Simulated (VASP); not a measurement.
Set up this calculation in VASP 6.6.1, as the native input.

| Quantity | Value |
| --- | --- |
| Task | single point |
| Functional | PBE |
| Potentials or basis | VASP PAW PBE potentials, release 64 (Ra_sv, Br) |
| Cutoff | 520 eV |
| k mesh | 4 × 4 × 4 |
| Occupations | gaussian, width 0.05 eV |
| Spin | no spin polarisation |
| Dipole correction | no |
| Further INCAR settings | ALGO = Normal; EDIFF = 1e-06; NBANDS = 19 |

The structure of RaBr2 lies in POSCAR:

```
RaBr2
1.0
    0.0000000000      4.3819191912      4.3819191912
    4.3819191912      0.0000000000      4.3819191912
    4.3819191912      4.3819191912      0.0000000000
Ra Br
1 2
Direct
    0.0000000000      0.0000000000      0.0000000000
    0.2500000000      0.2500000000      0.2500000000
    0.7500000000      0.7500000000      0.7500000000
```

The cell comes from a database or a generator and needn't be the stable form of this composition.

These files were run (other wordings do the same):

INCAR

```
  ALGO = Normal
  EDIFF = 1E-6
  ENCUT = 520
  GGA = PE
  ISIF = 2
  ISMEAR = 0
  LASPH = T
  LCHARG = T
  LELF = T
  LREAL = F
  LVHAR = T
  LWAVE = F
  NBANDS = 19
  NELM = 100
  PREC = Accurate
  SIGMA = 0.05
```

KPOINTS

```
k-points
0
Gamma
  4 4 4
```

Potentials or basis: VASP PAW PBE potentials, release 64 (Ra_sv, Br).

Launch:

```bash
$ cat potpaw_PBE.64/Ra_sv/POTCAR potpaw_PBE.64/Br/POTCAR > POTCAR
$ mpirun -np 1 vasp_std > vasp.out
```

Results of the run:

```yaml
Pressure: -3.4 GPa
Band_gap_on_the_k_mesh: 3.43 eV, indirect (least direct gap 3.55 eV)
```

Caveat: spin-orbit coupling is left out, which moves the levels of the heavy elements.

It took 23 s on 1 thread of Intel(R) Xeon(R) 6975P-C (Granite Rapids) (shared host), peak memory 0.32 GiB.
